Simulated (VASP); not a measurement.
Method: PBE GGA, VASP's PBE PAW potentials (set 64) (plane waves; VASP).

A VASP calculation is set up with these files.

**INCAR**
```
SIGMA=0.2   # width (eV)
LWAVE=.FALSE.
IDIPOL=3
LMAXMIX=4   # l cut-off of mixed one-centre charges
LDIPOL=.TRUE.
LASPH=.TRUE.   # aspherical one-centre terms
ENCUT=300
EDIFF=1E-6   # SCF stop (eV)
ALGO=Normal
ISIF=2   # forces and stress, cell fixed
PREC=Accurate
LCHARG=.FALSE.
GGA=PE
NELM=100   # most electronic steps
DIPOL=0.5 0.5 0.5
LREAL=.FALSE.   # projection in real space or not
SYSTEM=CdI2
ISMEAR=0   # Gaussian
```

File POSCAR:
```
CdI2
1
    4.2506750000     0.0000000000     0.0000000000
   -2.1253370000     3.6811920000     0.0000000000
    0.0000000000     0.0000000000     9.4442950000
Cd I
1 2
Direct
  0.0000000000   0.0000000000   0.5000050000
  0.3333330000   0.6666670000   0.6823480000
  0.6666670000   0.3333330000   0.3176520000
```

File KPOINTS:
```
Automatic mesh
0
Gamma
7 7 1
0 0 0
```

POTCAR, in this order: Cd I (PBE.64 set). Program: vasp_std.

The resulting files:

OSZICAR:
```
       N       E                     dE             d eps       ncg     rms          rms(c)
DAV:   1     0.134637969554E+03    0.13464E+03   -0.82178E+03   272   0.809E+02
DAV:   2     0.197170376736E+01   -0.13267E+03   -0.13052E+03   359   0.213E+02
DAV:   3    -0.569984576459E+01   -0.76715E+01   -0.76615E+01   307   0.581E+01
DAV:   4    -0.586033956450E+01   -0.16049E+00   -0.16048E+00   454   0.768E+00
DAV:   5    -0.586082835285E+01   -0.48879E-03   -0.48879E-03   365   0.403E-01    0.666E+00
DAV:   6    -0.554586321044E+01    0.31497E+00   -0.68251E-01   293   0.824E+00    0.552E+00
DAV:   7    -0.551857386131E+01    0.27289E-01   -0.28805E-01   347   0.342E+00    0.172E+00
DAV:   8    -0.551551194070E+01    0.30619E-02   -0.42166E-02   279   0.221E+00    0.482E-01
DAV:   9    -0.551534147186E+01    0.17047E-03   -0.29456E-03   350   0.531E-01    0.157E-01
DAV:  10    -0.551535871453E+01   -0.17243E-04   -0.23430E-04   355   0.125E-01    0.406E-02
DAV:  11    -0.551535242459E+01    0.62899E-05   -0.24244E-05   375   0.360E-02    0.116E-02
DAV:  12    -0.551534779426E+01    0.46303E-05   -0.54699E-06   380   0.160E-02    0.894E-03
DAV:  13    -0.551534589533E+01    0.18989E-05   -0.72511E-07   285   0.495E-03    0.357E-03
DAV:  14    -0.551534474130E+01    0.11540E-05   -0.12183E-06   283   0.581E-03    0.173E-03
DAV:  15    -0.551534478225E+01   -0.40952E-07   -0.58710E-08   224   0.175E-03
   1 F= -.55153448E+01 E0= -.55153448E+01  d E =-.399637E-11
```

OUTCAR:
```
------------------------ aborting loop because EDIFF is reached ----------------------------------------
  FORCE on cell =-STRESS in cart. coord.  units (eV):
  Direction    XX          YY          ZZ          XY          YZ          ZX
  --------------------------------------------------------------------------------------
  Total        0.9776689      0.9776686      0.5676566      0.0000001      0.0000000      0.0000000
  in kB       10.5995266     10.5995235      6.1543245      0.0000014      0.0000000      0.0000000
  external PRESSURE =       9.1177915 kB  Pullay stress =       0.0000000 kB
  volume of cell :      147.78
      direct lattice vectors                 reciprocal lattice vectors
     4.250675000  0.000000000  0.000000000     0.235256753  0.135825538  0.000000000
    -2.125337000  3.681192000  0.000000000     0.000000000  0.271651139  0.000000000
     0.000000000  0.000000000  9.444295000     0.000000000  0.000000000  0.105884028
  FREE ENERGIE OF THE ION-ELECTRON SYSTEM (eV)
  ---------------------------------------------------
  free  energy   TOTEN  =        -5.5153447823 eV

  energy  without entropy=       -5.5153447822  energy(sigma->0) =       -5.51534478
```
(Selected blocks of OUTCAR.)

### OUTCAR
```
 val. band max:       -0.3220390742   @ k =   0.0000   0.0000   0.0000

 cond. band min:       2.2449257563   @ k =   0.4286   0.0000   0.0000


 Fermi energy:         0.6190496860

 k-point     1 :       0.0000    0.0000    0.0000
  band No.  band energies     occupation
      1     -12.2480      2.00000
      2     -11.7491      2.00000
      3      -7.8241      2.00000
      4      -7.8241      2.00000
      5      -7.7047      2.00000
      6      -7.6301      2.00000
      7      -7.6301      2.00000
      8      -3.6152      2.00000
      9      -1.1232      2.00000
     10      -0.5976      2.00000
     11      -0.5976      2.00000
     12      -0.3220      2.00000
     13      -0.3220      2.00000
     14       2.4505      0.00000
     15       4.2386      0.00000
     16       5.7322      0.00000
     17       5.9963      0.00000

 k-point     2 :       0.1429   -0.0000    0.0000
  band No.  band energies     occupation
      1     -12.1547      2.00000
      2     -11.7248      2.00000
      3      -7.8097      2.00000
      4      -7.7828      2.00000
      5      -7.6856      2.00000
      6      -7.6347      2.00000
      7      -7.6271      2.00000
      8      -3.5957      2.00000
      9      -1.3697      2.00000
     10      -1.0356      2.00000
     11      -0.8599      2.00000
     12      -0.8586      2.00000
     13      -0.3254      2.00000
     14       2.9298      0.00000
     15       4.7650      0.00000
     16       5.2642      0.00000
     17       6.2980      0.00000

 k-point     3 :       0.2857   -0.0000    0.0000
  band No.  band energies     occupation
      1     -11.9269      2.00000
      2     -11.6713      2.00000
      3      -7.7899      2.00000
      4      -7.7173      2.00000
      5      -7.6375      2.00000
      6      -7.6069      2.00000
      7      -7.6058      2.00000
      8      -3.7044      2.00000
      9      -2.4355      2.00000
     10      -1.6690      2.00000
     11      -1.2997      2.00000
...
```

At this cut-off the stress carries a Pulay error, which pulls relaxed volumes low. The cell holds a wide vacuum, so values per volume refer to the whole cell. Unless said otherwise, spin-orbit coupling is left out, though it shifts the bands of the heavy elements here.

The cell is a sheet with vacuum, built from a database entry that may be metastable or hypothetical.
